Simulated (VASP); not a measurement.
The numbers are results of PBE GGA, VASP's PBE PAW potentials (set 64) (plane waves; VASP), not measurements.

A VASP calculation is set up with these files.

### INCAR
```
! general
SYSTEM  = CdF2
PREC    = Accurate
ENCUT   = 600   ! plane-wave cut-off (eV)
LREAL   = F   ! projection in real space or not
LASPH   = T   ! aspherical one-centre terms

! electronic loop
EDIFF   = 1E-7
NELM    = 100   ! most electronic steps
ALGO    = Normal
LMAXMIX = 4   ! l cut-off of mixed one-centre charges

! smearing
ISMEAR  = 0
SIGMA   = 0.05   ! width (eV)

! functional
GGA     = PE   ! PBE

! ions
ISIF    = 2   ! forces and stress, cell fixed

! output
LWAVE   = F
LCHARG  = F
```

### POSCAR
```
CdF2
1
    0.0000000000     2.8012949397     2.7463675880
    2.8012949397     0.0000000000     2.7463675880
    2.8012949397     2.8012949397     0.0000000000
Cd F
1 2
Direct
  0.0000000000   0.0000000000   1.0000000000
  0.2500000000   0.2500000000   0.2500000000
  0.7500000000   0.7500000000   0.7500000000
```

### KPOINTS
```
Automatic mesh
0
Gamma
6 6 6
0 0 0
```

POTCAR, in this order: Cd F (PBE.64 set). Program: vasp_std.

Output of the run:

File OSZICAR:
```
       N       E                     dE             d eps       ncg     rms          rms(c)
DAV:   1     0.212467287776E+03    0.21247E+03   -0.17117E+04  1052   0.172E+03
DAV:   2    -0.282581975391E+01   -0.21529E+03   -0.20920E+03  1143   0.395E+02
DAV:   3    -0.126969176655E+02   -0.98711E+01   -0.98489E+01  1132   0.944E+01
DAV:   4    -0.127517391071E+02   -0.54821E-01   -0.54798E-01  1121   0.697E+00
DAV:   5    -0.127519502455E+02   -0.21114E-03   -0.21113E-03  1155   0.403E-01    0.937E+00
DAV:   6    -0.108700918269E+02    0.18819E+01   -0.56707E+00  1286   0.474E+01    0.656E+00
DAV:   7    -0.109133711231E+02   -0.43279E-01   -0.98261E-01  1022   0.103E+01    0.378E+00
DAV:   8    -0.109009618938E+02    0.12409E-01   -0.21409E-01  1116   0.444E+00    0.833E-01
DAV:   9    -0.108889387749E+02    0.12023E-01   -0.51638E-02  1169   0.251E+00    0.120E-01
DAV:  10    -0.108894573909E+02   -0.51862E-03   -0.37567E-03  1028   0.824E-01    0.136E-01
DAV:  11    -0.108895754289E+02   -0.11804E-03   -0.37102E-04  1132   0.228E-01    0.624E-02
DAV:  12    -0.108895991444E+02   -0.23715E-04   -0.17147E-04  1064   0.119E-01    0.165E-02
DAV:  13    -0.108896013607E+02   -0.22164E-05   -0.92506E-06  1140   0.277E-02    0.865E-03
DAV:  14    -0.108896011964E+02    0.16438E-06   -0.24292E-06  1068   0.222E-02    0.206E-03
DAV:  15    -0.108896012498E+02   -0.53412E-07   -0.13302E-07   869   0.438E-03
   1 F= -.10889601E+02 E0= -.10889601E+02  d E =-.289008E-20
```

**OUTCAR**
```
------------------------ aborting loop because EDIFF is reached ----------------------------------------
  FORCE on cell =-STRESS in cart. coord.  units (eV):
  Direction    XX          YY          ZZ          XY          YZ          ZX
  --------------------------------------------------------------------------------------
  Total       -1.1506497     -1.1506497     -0.6142539      0.0000000      0.0000000      0.0000000
  in kB      -42.7708004    -42.7708004    -22.8324314      0.0000000      0.0000000      0.0000000
  external PRESSURE =     -36.1246774 kB  Pullay stress =       0.0000000 kB
  volume of cell :       43.10
      direct lattice vectors                 reciprocal lattice vectors
     0.000000000  2.801294940  2.746367588    -0.178488881  0.178488881  0.182058659
     2.801294940  0.000000000  2.746367588     0.178488881 -0.178488881  0.182058659
     2.801294940  2.801294940  0.000000000     0.178488881  0.178488881 -0.182058659
 POSITION                                       TOTAL-FORCE (eV/Angst)
 -----------------------------------------------------------------------------------
      0.00000      0.00000      0.00000         0.000000     -0.000000      0.000000
      1.40065      1.40065      1.37318         0.000000      0.000000     -0.000000
      4.20194      4.20194      4.11955        -0.000000     -0.000000      0.000000
 -----------------------------------------------------------------------------------
    total drift:                                0.000000     -0.000000      0.000000
  FREE ENERGIE OF THE ION-ELECTRON SYSTEM (eV)
  ---------------------------------------------------
  free  energy   TOTEN  =       -10.8896012498 eV

  energy  without entropy=      -10.8896012498  energy(sigma->0) =      -10.88960125
```
(Selected blocks of OUTCAR.)

The compound is CdF2 in the fluorite structure. This cell was strained or had an atom moved on purpose.
